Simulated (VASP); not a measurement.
These are vdW-DF2, VASP's PBE PAW potentials (set 64) (plane waves; VASP) values and carry that method's errors.

The input files of a VASP run:

### POSCAR
```
CoAl
1
    2.8894138031     0.0000000000     0.0000000000
    0.0000000000     2.8894138031     0.0000000000
    0.0000000000     0.0000000000     2.8894138031
Al Co
1 1
Direct
  0.5000000000   0.5000000000   0.5000000000
  0.0000000000   0.0000000000   0.0000000000
```

### INCAR
```
# general
SYSTEM   = CoAl
PREC     = Accurate
ENCUT    = 520
LREAL    = .FALSE.
LASPH    = .TRUE.
ICHARG   = 11

# electronic loop
EDIFF    = 1E-7
NELM     = 100
ALGO     = Normal
LMAXMIX  = 4

# smearing
ISMEAR   = 0
SIGMA    = 0.05

# functional
GGA      = ML
LUSE_VDW = .TRUE.
AGGAC    = 0.0
ZAB_VDW  = -1.8867

# output
LWAVE    = .FALSE.
LCHARG   = .FALSE.
LORBIT   = 11
```

KPOINTS:
```
k-points along high-symmetry lines
15
Line-mode
Reciprocal
  0.000000   0.000000   0.000000 ! GAMMA
  0.000000   0.500000   0.000000 ! X

  0.000000   0.500000   0.000000 ! X
  0.500000   0.500000   0.000000 ! M

  0.500000   0.500000   0.000000 ! M
  0.000000   0.000000   0.000000 ! GAMMA

  0.000000   0.000000   0.000000 ! GAMMA
  0.500000   0.500000   0.500000 ! R

  0.500000   0.500000   0.500000 ! R
  0.000000   0.500000   0.000000 ! X

  0.500000   0.500000   0.500000 ! R
  0.500000   0.500000   0.000000 ! M
```

POTCAR, in this order: Al Co (PBE.64 set). Program: vasp_std. Read from the step before: CHGCAR.

What VASP printed:

### OUTCAR
```
 ion  position               nearest neighbor table
   1  0.500  0.500  0.500-   2 2.50   2 2.50   2 2.50   2 2.50   2 2.50   2 2.50   2 2.50   2 2.50
  LATTYP: Found a simple cubic cell.
 ALAT       =     2.8894138031
 Subroutine PRICEL returns:
 Original cell was already a primitive cell.
 Subroutine GETGRP returns: Found 48 space group operations
The static configuration has the point symmetry O_h .
The dynamic configuration has the point symmetry O_h .
 Subroutine INISYM returns: Found 48 space group operations
   k-points           NKPTS =     90   k-points in BZ     NKDIM =     90   number of bands    NBANDS=     10
   number of dos      NEDOS =    301   number of ions     NIONS =      2
   total plane-waves  NPLWV =  13824
   dimension x,y,z NGX =    24 NGY =   24 NGZ =   24
   dimension x,y,z NGXF=    48 NGYF=   48 NGZF=   48
   ions per type =               1   1
   PREC   = accura    normal or accurate (medium, high low for compatibility)
   ISTART =      0    job   : 0-new  1-cont  2-samecut
   ICHARG =     11    charge: 1-file 2-atom 10-const
   ISPIN  =      1    spin polarized calculation?
   LNONCOLLINEAR =      F non collinear calculations
   LSORBIT =      F    spin-orbit coupling
   INIWAV =      1    electr: 0-lowe 1-rand  2-diag
   ENCUT  =  520.0 eV  38.22 Ry    6.18 a.u.   5.37  5.37  5.37*2*pi/ulx,y,z
   NELM   =    100;   NELMIN=  2; NELMDL= -5     # of ELM steps
   EDIFF  = 0.1E-06   stopping-criterion for ELM
   LREAL  =      F    real-space projection
   NLSPLINE    = F    spline interpolate recip. space projectors
   LMAXMIX     =    4 max onsite mixed and CHGCAR
   VOSKOWN=      0    Vosko Wilk Nusair interpolation
   EDIFFG = 0.1E-05   stopping-criterion for IOM
   NSW    =      0    number of steps for IOM
   NBLOCK =      1;   KBLOCK =      1    inner block; outer block
   IBRION =     -1    ionic relax: 0-MD 1-quasi-New 2-CG
   NFREE  =      0    steps in history (QN), initial steepest desc. (CG)
   ISIF   =      2    stress and relaxation
   ISYM   =      2    0-nonsym 1-usesym 2-fastsym
   TEIN   =    0.0    initial temperature
   TEBEG  =    0.0;   TEEND  =   0.0 temperature during run
   SMASS  =  -3.00    Nose mass-parameter (am)
   PSTRESS=    0.0 pullay stress
   NELECT =      12.0000    total number of electrons
   EFERMI =   0.00;   METHOD = LEGACY
   ISMEAR =     0;   SIGMA  =   0.05  broadening in eV -4-tet -1-fermi 0-gaus
   IALGO  =     38    algorithm
   LDIAG  =      T    sub-space diagonalisation (order eigenvalues)
   IMIX   =      4    mixing-type and parameters
     AMIX     =   0.40;   BMIX     =  1.00
     AMIX_MAG =   1.60;   BMIX_MAG =  1.00
     AMIN     =   0.10
   GGA     = ML    functional components
   VOSKOWN =     0    Vosko Wilk Nusair interpolation
   LHFCALC =     F    Hartree Fock is set to
   LHFONE  =     F    Hartree Fock one center treatment
   AEXX    =    0.0000 exact exchange contribution
   LUSE_VDW   =     T    switch on vdW DFT
   IVDW    =     0    specifies the selected vdW correction
   LEPSILON=     F    determine dielectric tensor
   LRPA    =     F    only Hartree local field effects (RPA)
  energy-cutoff  :      520.00
  volume of cell :       24.12
      direct lattice vectors                 reciprocal lattice vectors
     2.889413803  0.000000000  0.000000000     0.346090961  0.000000000  0.000000000
     0.000000000  2.889413803  0.000000000     0.000000000  0.346090961  0.000000000
     0.000000000  0.000000000  2.889413803     0.000000000  0.000000000  0.346090961
 k-point     1 :   0.0000 0.0000 0.0000  plane waves:     619
 k-point     2 :   0.0000 0.0357 0.0000  plane waves:     651
 k-point     3 :   0.0000 0.0714 0.0000  plane waves:     651
 k-point     4 :   0.0000 0.1071 0.0000  plane waves:     651
 k-point     5 :   0.0000 0.1429 0.0000  plane waves:     659
 k-point     6 :   0.0000 0.1786 0.0000  plane waves:     659
 k-point     7 :   0.0000 0.2143 0.0000  plane waves:     655
 k-point     8 :   0.0000 0.2500 0.0000  plane waves:     655
 k-point     9 :   0.0000 0.2857 0.0000  plane waves:     651
 k-point    10 :   0.0000 0.3214 0.0000  plane waves:     655
...
```

**OSZICAR**
```
       N       E                     dE             d eps       ncg     rms          rms(c)
DAV:   1     0.433611196539E+02    0.43361E+02   -0.53849E+03  1800   0.125E+03
DAV:   2    -0.450826389001E+01   -0.47869E+02   -0.44396E+02  1816   0.190E+02
DAV:   3    -0.561386510106E+01   -0.11056E+01   -0.10933E+01  2274   0.387E+01
DAV:   4    -0.563239800019E+01   -0.18533E-01   -0.18527E-01  2364   0.423E+00
DAV:   5    -0.563294627310E+01   -0.54827E-03   -0.54824E-03  2242   0.650E-01
DAV:   6    -0.563297719908E+01   -0.30926E-04   -0.30925E-04  2510   0.121E-01
DAV:   7    -0.563297737523E+01   -0.17614E-06   -0.17634E-06  2194   0.975E-03
DAV:   8    -0.563297738261E+01   -0.73866E-08   -0.68364E-08  1578   0.135E-03
   1 F= -.56329774E+01 E0= -.56322929E+01  d E =-.136906E-02
```

**OUTCAR**
```
 val. band max:       10.1997521964   @ k =   0.2857   0.5000   0.0000

 cond. band min:      10.2287458919   @ k =   0.2500   0.5000   0.0000



 k-point     1 :       0.0000    0.0000    0.0000
  band No.  band energies     occupation
      1      -0.6553      2.00000
      2       7.3853      2.00000
      3       7.3853      2.00000
      4       9.2472      2.00000
      5       9.2472      2.00000
      6       9.2472      2.00000
      7      15.8727      0.00000
      8      15.8727      0.00000
      9      15.8727      0.00000
     10      18.7836      0.00000

 k-point     2 :       0.0000    0.0357    0.0000
  band No.  band energies     occupation
      1      -0.6318      2.00000
      2       7.3832      2.00000
      3       7.3916      2.00000
      4       9.2347      2.00000
      5       9.2347      2.00000
      6       9.2484      2.00000
      7      15.6054      0.00000
      8      15.9057      0.00000
      9      15.9057      0.00000
     10      18.7813      0.00000

 k-point     3 :       0.0000    0.0714    0.0000
  band No.  band energies     occupation
      1      -0.5614      2.00000
      2       7.3752      2.00000
      3       7.4102      2.00000
      4       9.1985      2.00000
      5       9.1985      2.00000
      6       9.2522      2.00000
      7      14.9879      0.00000
      8      16.0037      0.00000
      9      16.0037      0.00000
     10      18.7743      0.00000

 k-point     4 :       0.0000    0.1071    0.0000
  band No.  band energies     occupation
      1      -0.4444      2.00000
      2       7.3562      2.00000
      3       7.4405      2.00000
      4       9.1414      2.00000
      5       9.1415      2.00000
      6       9.2582      2.00000
      7      14.2462      0.00000
      8      16.1639      0.00000
      9      16.1639      0.00000
     10      18.7627      0.00000

 k-point     5 :       0.0000    0.1429    0.0000
  band No.  band energies     occupation
...
```

The density is held fixed in this step, so its total energy and stress have no physical meaning.

The compound is CoAl in the CsCl type structure. It was relaxed first. The run is not spin-polarised, so no magnetic state was tried. It is a metal: the small distance between the printed "val. band max" and "cond. band min" comes from the spacing of the k-points along the path and is not a band gap.
